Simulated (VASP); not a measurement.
Calculation: TPSS meta-GGA, VASP's PBE PAW potentials (set 64) (plane waves; VASP).

VASP ran on this input.

### INCAR
```
# general
SYSTEM  = LiF
PREC    = Accurate
ENCUT   = 520   # plane-wave cut-off (eV)
LREAL   = .FALSE.   # projection in real space or not
LASPH   = .TRUE.   # aspherical one-centre terms

# electronic loop
EDIFF   = 1E-6   # SCF stop (eV)
NELM    = 100   # most electronic steps
ALGO    = Normal
LMIXTAU = .TRUE.

# smearing
ISMEAR  = 0   # Gaussian
SIGMA   = 0.05   # width (eV)

# functional
METAGGA = TPSS

# ions
IBRION  = 2   # conjugate gradients
NSW     = 60
ISIF    = 3
EDIFFG  = -0.01   # ionic stop

# output
LWAVE   = .FALSE.
LCHARG  = .FALSE.
```

KPOINTS:
```
K-points
0
Gamma
  10 10 10
```

File POSCAR:
```
LiF
1
    0.0000000000     2.0150000000     2.0150000000
    2.0150000000     0.0000000000     2.0150000000
    2.0150000000     2.0150000000     0.0000000000
Li F
1 1
Direct
  0.0000000000   0.0000000000   0.0000000000
  0.5000000000   0.5000000000   0.5000000000
```

POTCAR, in this order: Li_sv F (PBE.64 set). Program: vasp_std.

Output

OUTCAR:
```
 ion  position               nearest neighbor table
   1  0.000  0.000  0.000-   2 2.02   2 2.02   2 2.02   2 2.02   2 2.02   2 2.02
   2  0.500  0.500  0.500-   1 2.02   1 2.02   1 2.02   1 2.02   1 2.02   1 2.02
  LATTYP: Found a face centered cubic cell.
 ALAT       =     4.0300000000
 Subroutine PRICEL returns:
 Original cell was already a primitive cell.
 Subroutine GETGRP returns: Found 48 space group operations
The static configuration has the point symmetry O_h .
The dynamic configuration has the point symmetry O_h .
 Subroutine INISYM returns: Found 48 space group operations
 Subroutine IBZKPT returns following result:
 Found     47 irreducible k-points:

 Following reciprocal coordinates:
            Coordinates               Weight
  0.000000  0.000000  0.000000      1.000000
  0.100000  0.000000  0.000000      8.000000
  0.200000  0.000000  0.000000      8.000000
  0.300000  0.000000  0.000000      8.000000
  0.400000  0.000000  0.000000      8.000000
  0.500000  0.000000  0.000000      4.000000
  0.100000  0.100000  0.000000      6.000000
  0.200000  0.100000  0.000000     24.000000
  0.300000  0.100000  0.000000     24.000000
...
```

File OSZICAR:
```
       N       E                     dE             d eps       ncg     rms          rms(c)
DAV:   1     0.340424775334E+03    0.34042E+03   -0.17674E+06   846   0.343E+06
DAV:   2     0.181170252123E+03   -0.15925E+03   -0.14213E+03  1180   0.525E+03
DAV:   3     0.507063945840E+02   -0.13046E+03   -0.11362E+03  1545   0.139E+03
DAV:   4    -0.487333175791E+02   -0.99440E+02   -0.95073E+02  1401   0.116E+03
DAV:   5    -0.419328046865E+02    0.68005E+01   -0.12813E+03  1482   0.128E+03    0.751E+00
DAV:   6    -0.134045743057E+02    0.28528E+02   -0.18640E+02  1004   0.159E+02    0.872E+00
DAV:   7    -0.135138130302E+02   -0.10924E+00   -0.70308E+00  1166   0.334E+01    0.619E+00
DAV:   8    -0.127923953280E+02    0.72142E+00   -0.38035E+00  1245   0.187E+01    0.928E-01
DAV:   9    -0.135551687304E+02   -0.76277E+00   -0.14099E+00  1026   0.896E+00    0.165E+00
DAV:  10    -0.130110529939E+02    0.54412E+00   -0.33911E+00   966   0.143E+01    0.239E+00
DAV:  11    -0.129910296555E+02    0.20023E-01   -0.52972E-01   894   0.746E+00    0.964E-01
DAV:  12    -0.129844740362E+02    0.65556E-02   -0.74149E-03  1043   0.110E+00    0.855E-01
DAV:  13    -0.129752093593E+02    0.92647E-02   -0.33767E-03   970   0.538E-01    0.703E-01
DAV:  14    -0.130683698943E+02   -0.93161E-01   -0.15432E-01  1093   0.599E+00    0.517E-01
DAV:  15    -0.130612399063E+02    0.71300E-02   -0.43367E-03   889   0.810E-01    0.385E-01
DAV:  16    -0.130537612385E+02    0.74787E-02   -0.92776E-03   900   0.960E-01    0.201E-01
DAV:  17    -0.130691344391E+02   -0.15373E-01   -0.21554E-02   932   0.213E+00    0.230E-01
DAV:  18    -0.130656452193E+02    0.34892E-02   -0.27686E-03   848   0.665E-01    0.161E-01
DAV:  19    -0.130684936387E+02   -0.28484E-02   -0.20487E-03   848   0.857E-01    0.745E-02
DAV:  20    -0.130685525950E+02   -0.58956E-04   -0.17664E-05  1053   0.622E-02    0.756E-02
DAV:  21    -0.130686336669E+02   -0.81072E-04   -0.23646E-04   915   0.181E-01    0.286E-02
DAV:  22    -0.130686823498E+02   -0.48683E-04   -0.50450E-05   890   0.986E-02    0.139E-02
DAV:  23    -0.130687080122E+02   -0.25662E-04   -0.16916E-05   849   0.678E-02    0.118E-02
DAV:  24    -0.130687057985E+02    0.22137E-05   -0.17635E-05   847   0.396E-02    0.312E-03
DAV:  25    -0.130687101962E+02   -0.43977E-05   -0.24677E-06   858   0.246E-02    0.108E-03
DAV:  26    -0.130687100104E+02    0.18576E-06   -0.41505E-07   893   0.671E-03
   1 F= -.13068710E+02 E0= -.13068710E+02  d E =-.130687E+02
       N       E                     dE             d eps       ncg     rms          rms(c)
DAV:   1    -0.130905577853E+02   -0.21848E-01   -0.35282E-01   859   0.610E+00    0.109E+00
DAV:   2    -0.130688228536E+02    0.21735E-01   -0.11905E-01  1108   0.283E+00    0.214E-01
DAV:   3    -0.130741327272E+02   -0.53099E-02   -0.84398E-03  1128   0.837E-01    0.832E-02
DAV:   4    -0.130709756253E+02    0.31571E-02   -0.11557E-02   933   0.789E-01    0.110E-01
DAV:   5    -0.130705048166E+02    0.47081E-03   -0.12351E-03   936   0.458E-01    0.825E-02
DAV:   6    -0.130704596271E+02    0.45190E-04   -0.16540E-05   955   0.566E-02    0.773E-02
DAV:   7    -0.130693666772E+02    0.10929E-02   -0.21942E-03   870   0.496E-01    0.516E-03
DAV:   8    -0.130706455819E+02   -0.12789E-02   -0.33264E-03   850   0.852E-01    0.285E-02
DAV:   9    -0.130706110638E+02    0.34518E-04   -0.69308E-05   868   0.993E-02    0.223E-02
DAV:  10    -0.130705451600E+02    0.65904E-04   -0.66310E-05   851   0.912E-02    0.111E-02
DAV:  11    -0.130705626527E+02   -0.17493E-04   -0.48911E-06   894   0.366E-02    0.957E-03
DAV:  12    -0.130705813542E+02   -0.18701E-04   -0.29922E-06   846   0.323E-02    0.869E-03
DAV:  13    -0.130705889841E+02   -0.76298E-05   -0.12337E-05   885   0.359E-02    0.109E-03
DAV:  14    -0.130705941452E+02   -0.51612E-05   -0.21204E-06   853   0.253E-02    0.739E-04
DAV:  15    -0.130705943403E+02   -0.19502E-06   -0.70507E-08   486   0.430E-03
   2 F= -.13070594E+02 E0= -.13070594E+02  d E =-.188433E-02
       N       E                     dE             d eps       ncg     rms          rms(c)
DAV:   1    -0.130830193419E+02   -0.12425E-01   -0.21355E-01   847   0.477E+00    0.851E-01
DAV:   2    -0.130701304386E+02    0.12889E-01   -0.70815E-02  1069   0.220E+00    0.169E-01
DAV:   3    -0.130731032783E+02   -0.29728E-02   -0.50191E-03  1178   0.646E-01    0.657E-02
DAV:   4    -0.130716587930E+02    0.14445E-02   -0.76440E-03   893   0.658E-01    0.902E-02
DAV:   5    -0.130710820988E+02    0.57669E-03   -0.77425E-04   932   0.365E-01    0.629E-02
DAV:   6    -0.130712602822E+02   -0.17818E-03   -0.43751E-05   961   0.109E-01    0.567E-02
DAV:   7    -0.130710339403E+02    0.22634E-03   -0.50203E-04   981   0.193E-01    0.112E-02
DAV:   8    -0.130710664936E+02   -0.32553E-04   -0.41901E-05   858   0.969E-02    0.303E-03
DAV:   9    -0.130710650431E+02    0.14504E-05   -0.25210E-05   865   0.696E-02    0.699E-03
DAV:  10    -0.130710631584E+02    0.18847E-05   -0.88527E-07   850   0.124E-02    0.593E-03
DAV:  11    -0.130710592537E+02    0.39048E-05   -0.60417E-05   856   0.848E-02    0.340E-03
DAV:  12    -0.130710622001E+02   -0.29465E-05   -0.70212E-06   900   0.361E-02    0.613E-04
DAV:  13    -0.130710619764E+02    0.22377E-06   -0.68403E-07   952   0.754E-03
   3 F= -.13071062E+02 E0= -.13071062E+02  d E =-.235197E-02
```

File OUTCAR:
```
------------------------ aborting loop because EDIFF is reached ----------------------------------------
  FORCE on cell =-STRESS in cart. coord.  units (eV):
  Direction    XX          YY          ZZ          XY          YZ          ZX
  --------------------------------------------------------------------------------------
  Total       -0.0020188     -0.0020188     -0.0020188      0.0000000      0.0000000     -0.0000000
  in kB       -0.2025566     -0.2025566     -0.2025566      0.0000000      0.0000000     -0.0000000
  external PRESSURE =      -0.2025566 kB  Pullay stress =       0.0000000 kB
  volume of cell :       15.97
      direct lattice vectors                 reciprocal lattice vectors
     0.000000000  1.998671215  1.998671215    -0.250166209  0.250166209  0.250166209
     1.998671215  0.000000000  1.998671215     0.250166209 -0.250166209  0.250166209
     1.998671215  1.998671215 -0.000000000     0.250166209  0.250166209 -0.250166209
  FREE ENERGIE OF THE ION-ELECTRON SYSTEM (eV)
  ---------------------------------------------------
  free  energy   TOTEN  =       -13.0710619764 eV

  energy  without entropy=      -13.0710619764  energy(sigma->0) =      -13.07106198

 reached required accuracy - stopping structural energy minimisation
```
(Selected blocks of OUTCAR.)

**CONTCAR**
```
LiF
   1.00000000000000
     0.0000000000000000    1.9986712149745618    1.9986712149745618
     1.9986712149745618    0.0000000000000000    1.9986712149745618
     1.9986712149745618    1.9986712149745618   -0.0000000000000000
  Li              F
     1     1
Direct
     0.0000000000000000    0.0000000000000000    0.0000000000000000
     0.5000000000000000    0.5000000000000000    0.5000000000000000
```

Energy and stress use the plane-wave basis of the starting cell.

The compound is LiF in the rock salt structure. This run relaxes it. Symmetry was kept, so distortions that lower it aren't found.
